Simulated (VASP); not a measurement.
Method: r2SCAN meta-GGA, VASP's PBE PAW potentials (set 64) (plane waves; VASP).

VASP ran on this input.

**INCAR**
```
SYSTEM = GaFe3
PREC = Accurate; ENCUT = 480; LREAL = .FALSE.
LASPH = .TRUE.
EDIFF = 1E-7; NELM = 100; ALGO = Normal
LMAXMIX = 4; LMIXTAU = .TRUE.
ISMEAR = 1; SIGMA = 0.1
METAGGA = R2SCAN
ISPIN = 2
IBRION = 2; NSW = 40; ISIF = 3
EDIFFG = -0.01; PSTRESS = 100
LWAVE = .FALSE.; LCHARG = .FALSE.; LORBIT = 10
```

POSCAR:
```
GaFe3
1
    3.5810446439     0.0000000000     0.0000000000
    0.0000000000     3.5810446439    -0.0000000000
   -0.0000000000    -0.0000000000     3.5810446439
Ga Fe
1 3
Direct
  0.0000000000   0.0000000000   0.0000000000
  0.0000000000   0.5000000000   0.5000000000
  0.5000000000   0.0000000000   0.5000000000
  0.5000000000   0.5000000000   0.0000000000
```

File KPOINTS:
```
Automatic mesh
0
Gamma
8 8 8
0 0 0
```

POTCAR, in this order: Ga_d Fe (PBE.64 set). Program: vasp_std. The INCAR's line for the spin-polarised start is left out here.

Output of the run:

### OUTCAR
```
 ion  position               nearest neighbor table
   1  0.000  0.000  0.000-   2 2.53   3 2.53   4 2.53   2 2.53   3 2.53   2 2.53   4 2.53   2 2.53
                             3 2.53   4 2.53   3 2.53   4 2.53
   2  0.000  0.500  0.500-   1 2.53   3 2.53   4 2.53   1 2.53   4 2.53   1 2.53   3 2.53   1 2.53
                             3 2.53   4 2.53   4 2.53   3 2.53
   3  0.500  0.000  0.500-   1 2.53   2 2.53   4 2.53   1 2.53   4 2.53   2 2.53   4 2.53   4 2.53
                             1 2.53   2 2.53   1 2.53   2 2.53
   4  0.500  0.500  0.000-   1 2.53   2 2.53   3 2.53   2 2.53   3 2.53   1 2.53   3 2.53   3 2.53
                             1 2.53   2 2.53   2 2.53   1 2.53
  LATTYP: Found a simple cubic cell.
 ALAT       =     3.5810446439
 Subroutine PRICEL returns:
 Original cell was already a primitive cell.
 Subroutine GETGRP returns: Found 48 space group operations
The static configuration has the point symmetry O_h .
The dynamic configuration has the point symmetry O_h .
The overall configuration has the point symmetry O_h .
 Subroutine INISYM returns: Found 48 space group operations
 Subroutine IBZKPT returns following result:
 Found     35 irreducible k-points:

 Following reciprocal coordinates:
            Coordinates               Weight
  0.000000  0.000000  0.000000      1.000000
  0.125000  0.000000  0.000000      6.000000
  0.250000  0.000000  0.000000      6.000000
  0.375000  0.000000  0.000000      6.000000
  0.500000  0.000000  0.000000      3.000000
  0.125000  0.125000  0.000000     12.000000
  0.250000  0.125000  0.000000     24.000000
  0.375000  0.125000  0.000000     24.000000
  0.500000  0.125000  0.000000     12.000000
  0.250000  0.250000  0.000000     12.000000
  0.375000  0.250000  0.000000     24.000000
  0.500000  0.250000  0.000000     12.000000
  0.375000  0.375000  0.000000     12.000000
  0.500000  0.375000  0.000000     12.000000
  0.500000  0.500000  0.000000      3.000000
  0.125000  0.125000  0.125000      8.000000
  0.250000  0.125000  0.125000     24.000000
  0.375000  0.125000  0.125000     24.000000
  0.500000  0.125000  0.125000     12.000000
  0.250000  0.250000  0.125000     24.000000
  0.375000  0.250000  0.125000     48.000000
  0.500000  0.250000  0.125000     24.000000
  0.375000  0.375000  0.125000     24.000000
  0.500000  0.375000  0.125000     24.000000
  0.500000  0.500000  0.125000      6.000000
  0.250000  0.250000  0.250000      8.000000
  0.375000  0.250000  0.250000     24.000000
  0.500000  0.250000  0.250000     12.000000
  0.375000  0.375000  0.250000     24.000000
  0.500000  0.375000  0.250000     24.000000
  0.500000  0.500000  0.250000      6.000000
  0.375000  0.375000  0.375000      8.000000
  0.500000  0.375000  0.375000     12.000000
  0.500000  0.500000  0.375000      6.000000
  0.500000  0.500000  0.500000      1.000000
   k-points           NKPTS =     35   k-points in BZ     NKDIM =     35   number of bands    NBANDS=     26
   number of dos      NEDOS =    301   number of ions     NIONS =      4
   total plane-waves  NPLWV =  21952
   dimension x,y,z NGX =    28 NGY =   28 NGZ =   28
   dimension x,y,z NGXF=    56 NGYF=   56 NGZF=   56
   ions per type =               1   3
   PREC   = accura    normal or accurate (medium, high low for compatibility)
   ISTART =      0    job   : 0-new  1-cont  2-samecut
   ICHARG =      2    charge: 1-file 2-atom 10-const
   ISPIN  =      2    spin polarized calculation?
   LNONCOLLINEAR =      F non collinear calculations
   LSORBIT =      F    spin-orbit coupling
   INIWAV =      1    electr: 0-lowe 1-rand  2-diag
   ENCUT  =  480.0 eV  35.28 Ry    5.94 a.u.   6.40  6.40  6.40*2*pi/ulx,y,z
   NELM   =    100;   NELMIN=  2; NELMDL= -5     # of ELM steps
   EDIFF  = 0.1E-06   stopping-criterion for ELM
   LREAL  =      F    real-space projection
...
```

OSZICAR:
```
       N       E                     dE             d eps       ncg     rms          rms(c)
DAV:   1     0.232672112838E+03    0.23267E+03   -0.16761E+04  3960   0.227E+03
DAV:   2    -0.358129256963E+02   -0.26849E+03   -0.25661E+03  3640   0.443E+02
DAV:   3    -0.608787287422E+02   -0.25066E+02   -0.23659E+02  3784   0.146E+02
DAV:   4    -0.615051049586E+02   -0.62638E+00   -0.62098E+00  4220   0.255E+01
DAV:   5    -0.615208442629E+02   -0.15739E-01   -0.15728E-01  4370   0.385E+00    0.221E+01
DAV:   6    -0.565534339886E+02    0.49674E+01   -0.56106E+01  4190   0.100E+02    0.174E+01
DAV:   7    -0.548979199156E+02    0.16555E+01   -0.81758E+00  4076   0.437E+01    0.798E+00
DAV:   8    -0.550099239480E+02   -0.11200E+00   -0.67552E-01  4266   0.677E+00    0.341E+00
DAV:   9    -0.549832710435E+02    0.26653E-01   -0.12267E-01  4130   0.371E+00    0.117E+00
DAV:  10    -0.549890810966E+02   -0.58101E-02   -0.27972E-02  4774   0.186E+00    0.209E-01
DAV:  11    -0.549898967525E+02   -0.81566E-03   -0.20994E-03  4076   0.508E-01    0.111E-01
DAV:  12    -0.549898848238E+02    0.11929E-04   -0.35027E-04  4030   0.238E-01    0.645E-02
DAV:  13    -0.549899088268E+02   -0.24003E-04   -0.49467E-05  3952   0.649E-02    0.156E-02
DAV:  14    -0.549899181550E+02   -0.93282E-05   -0.18076E-05  3902   0.395E-02    0.149E-02
DAV:  15    -0.549899153441E+02    0.28109E-05   -0.22891E-06  3900   0.160E-02    0.506E-03
DAV:  16    -0.549899135018E+02    0.18423E-05   -0.54724E-07  4260   0.834E-03    0.870E-04
DAV:  17    -0.549899136176E+02   -0.11579E-06   -0.51318E-08  1978   0.252E-03    0.388E-04
DAV:  18    -0.549899135432E+02    0.74385E-07   -0.10331E-08  1926   0.912E-04
   1 F= -.52123633E+02 E0= -.52124065E+02  d E =-.521236E+02  mag=     7.1631
       N       E                     dE             d eps       ncg     rms          rms(c)
DAV:   1    -0.549863205518E+02    0.35931E-02   -0.14651E-02  3650   0.180E+00    0.234E-01
DAV:   2    -0.549856548655E+02    0.66569E-03   -0.32788E-03  3684   0.881E-01    0.203E-01
DAV:   3    -0.549855730592E+02    0.81806E-04   -0.24049E-04  3888   0.264E-01    0.759E-02
DAV:   4    -0.549855472193E+02    0.25840E-04   -0.33399E-05  4892   0.676E-02    0.258E-02
DAV:   5    -0.549855352619E+02    0.11957E-04   -0.13775E-05  4312   0.431E-02    0.582E-03
DAV:   6    -0.549855340309E+02    0.12310E-05   -0.22364E-06  4106   0.199E-02    0.202E-03
DAV:   7    -0.549855337136E+02    0.31727E-06   -0.58508E-08  2086   0.294E-03    0.137E-03
DAV:   8    -0.549855330569E+02    0.65672E-06   -0.15231E-08  1892   0.124E-03    0.403E-04
DAV:   9    -0.549855329898E+02    0.67084E-07   -0.66201E-09  1872   0.958E-04
   2 F= -.52123632E+02 E0= -.52124056E+02  d E =0.111190E-05  mag=     7.1611
       N       E                     dE             d eps       ncg     rms          rms(c)
DAV:   1    -0.549877914165E+02   -0.22584E-02   -0.32357E-03  3646   0.846E-01    0.110E-01
DAV:   2    -0.549876385939E+02    0.15282E-03   -0.72548E-04  3676   0.414E-01    0.954E-02
DAV:   3    -0.549876204631E+02    0.18131E-04   -0.53610E-05  3890   0.125E-01    0.356E-02
DAV:   4    -0.549876126240E+02    0.78391E-05   -0.74799E-06  4916   0.321E-02    0.121E-02
DAV:   5    -0.549876083683E+02    0.42557E-05   -0.30604E-06  4294   0.203E-02    0.272E-03
DAV:   6    -0.549876080641E+02    0.30419E-06   -0.49293E-07  3922   0.933E-03    0.940E-04
DAV:   7    -0.549876082218E+02   -0.15763E-06   -0.14049E-08  1866   0.147E-03    0.651E-04
DAV:   8    -0.549876085336E+02   -0.31188E-06   -0.41535E-09  1870   0.632E-04    0.188E-04
DAV:   9    -0.549876085746E+02   -0.40961E-07   -0.16174E-09  1870   0.484E-04
   3 F= -.52123652E+02 E0= -.52124080E+02  d E =-.187381E-04  mag=     7.1620
```

### OUTCAR
```
------------------------ aborting loop because EDIFF is reached ----------------------------------------
  FORCE on cell =-STRESS in cart. coord.  units (eV):
  Direction    XX          YY          ZZ          XY          YZ          ZX
  --------------------------------------------------------------------------------------
  Total        2.8762600      2.8762600      2.8762600      0.0000000      0.0000000     -0.0000000
  in kB      100.4296035    100.4296035    100.4296035      0.0000000      0.0000000     -0.0000000
  external PRESSURE =       0.4296035 kB  Pullay stress =     100.0000000 kB
  volume of cell :       45.89
      direct lattice vectors                 reciprocal lattice vectors
     3.580076659  0.000000000  0.000000000     0.279323628 -0.000000000 -0.000000000
     0.000000000  3.580076659  0.000000000    -0.000000000  0.279323628 -0.000000000
     0.000000000  0.000000000  3.580076659    -0.000000000 -0.000000000  0.279323628
 POSITION                                       TOTAL-FORCE (eV/Angst)
 -----------------------------------------------------------------------------------
      0.00000      0.00000      0.00000        -0.000000     -0.000000      0.000000
      0.00000      1.79004      1.79004         0.000000      0.000000      0.000000
      1.79004      0.00000      1.79004        -0.000000      0.000000      0.000000
      1.79004      1.79004      0.00000        -0.000000     -0.000000      0.000000
 -----------------------------------------------------------------------------------
    total drift:                               -0.000000      0.000000      0.000000
  FREE ENERGIE OF THE ION-ELECTRON SYSTEM (eV)
  ---------------------------------------------------
  free  energy   TOTEN  =       -54.9876085746 eV

  energy  without entropy=      -54.9888912377  energy(sigma->0) =      -54.98803613
  enthalpy is  TOTEN    =       -52.1236522145 eV   P V=        2.8639563601

 total charge

# of ion       s       p       d       tot
------------------------------------------
    1        0.884   1.006  10.041  11.932
    2        0.471   0.581   6.257   7.309
    3        0.471   0.581   6.257   7.309
    4        0.471   0.581   6.257   7.309
--------------------------------------------------
tot          2.297   2.749  28.812  33.858

 magnetization (x)

# of ion       s       p       d       tot
------------------------------------------
    1       -0.018  -0.207   0.008  -0.217
    2        0.003  -0.045   2.544   2.503
    3        0.003  -0.045   2.544   2.503
    4        0.003  -0.045   2.544   2.503
--------------------------------------------------
tot         -0.009  -0.341   7.642   7.292

 reached required accuracy - stopping structural energy minimisation
```
(Selected blocks of OUTCAR.)

### CONTCAR
```
GaFe3
   1.00000000000000
     3.5800766590453947    0.0000000000000000    0.0000000000000000
     0.0000000000000000    3.5800766590453947    0.0000000000000000
     0.0000000000000000    0.0000000000000000    3.5800766590453947
  Ga              Fe
     1     3
Direct
     0.0000000000000000    0.0000000000000000    0.0000000000000000
     0.0000000000000000    0.5000000000000000    0.5000000000000000
     0.5000000000000000    0.0000000000000000    0.5000000000000000
     0.5000000000000000    0.5000000000000000    0.0000000000000000
```

The run has a spin-polarised start.

The structure comes from a computed database's GaFe3 entry (Pm-3m); how it stands against other phases isn't given here. This run relaxes it under an external pressure of 10 GPa. Symmetry was kept, so distortions that lower it aren't found.
